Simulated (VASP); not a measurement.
Here is a VASP 6.6.1 calculation.

The input POSCAR:

```
Si5Br                                   
1.0
    3.8668983000      0.0000000000      0.0000000000
   -1.9334491000      3.3488322000      0.0000000000
    0.0000000000      0.0000000000     31.9185258000
  Si              Br            
    10     2
Direct
     1.0000000000000000    0.0000000000000000    0.2900807056287548
     0.6666669999999968    0.3333330000000032    0.3142245935643953
     0.6666669999999968    0.3333330000000032    0.3885375254557653
     0.3333330000000032    0.6666669999999968    0.4133451011003354
     0.3333330000000032    0.6666669999999968    0.4875907101894225
     0.0000000000000000    0.0000000000000000    0.5124124398105755
     0.0000000000000000    1.0000000000000000    0.5866548988996646
     0.6666669999999968    0.3333330000000032    0.6114624745442350
     0.6666669999999968    0.3333330000000032    0.6857754064356045
     0.3333330000000032    0.6666669999999968    0.7099192943712450
     0.3333330000000032    0.6666669999999968    0.7801946593273306
     0.0000000000000000    0.0000000000000000    0.2198053406726693
```

INCAR.step1

```
PREC = Accurate
ENCUT = 520
EDIFF = 1E-5
ISMEAR = 0
SIGMA = 0.03
LREAL = F
LASPH = T
NELM = 100
ALGO = Normal
ISIF = 2
LWAVE = T
LDIPOL = T
IDIPOL = 3
DIPOL = 0.5 0.5 0.500
GGA = PE
KPAR = 8
```

INCAR.step2

```
PREC = Accurate
ENCUT = 520
EDIFF = 1E-6
ISMEAR = 0
SIGMA = 0.03
LREAL = F
LASPH = T
NELM = 100
ALGO = Normal
ISIF = 2
LWAVE = F
LCHARG = T
LDIPOL = T
IDIPOL = 3
DIPOL = 0.5 0.5 0.500
GGA = PE
LHFCALC = T
HFSCREEN = 0.2
PRECFOCK = Fast
LVHAR = T
LVACPOTAV = T
ISTART = 1
KPAR = 8
```

KPOINTS

```
Automatic mesh
0
Gamma
  6 6 1
```

Potentials or basis: VASP PAW PBE potentials, release 64 (Si, Br).

Run with:

```bash
$ cat potpaw_PBE.64/Si/POTCAR potpaw_PBE.64/Br/POTCAR > POTCAR
$ cp INCAR.step1 INCAR
$ mpirun -np 8 vasp_std > vasp.out
$ cp INCAR.step2 INCAR
$ mpirun -np 8 vasp_std > vasp.out
```

Q: Predict the ionisation potential of the upper face.

A: 5.83 eV.

Q: Estimate the band gap on the k mesh.

A: 1.44 eV, indirect (least direct gap 2.22 eV).

Q: What does it give for the largest force?

A: 0.341 eV/Å.

Forces on the atoms (eV/Å):
```
Si   0.000  0.000 -0.158
Si   0.000  0.000 -0.018
Si   0.000  0.000  0.016
Si   0.000  0.000  0.000
Si   0.000  0.000  0.017
Si   0.000  0.000 -0.017
Si   0.000  0.000  0.000
Si   0.000  0.000 -0.016
Si   0.000  0.000  0.018
Si   0.000  0.000  0.158
Br   0.000  0.000 -0.341
Br   0.000  0.000  0.341
```

Caveat: the PAW data sets were made with another functional, which shifts forces and pressure a little.

The VASP run behind this took 9.4 min on 8 MPI ranks of Intel Xeon Platinum 8488C (Sapphire Rapids). The host was shared with other jobs.
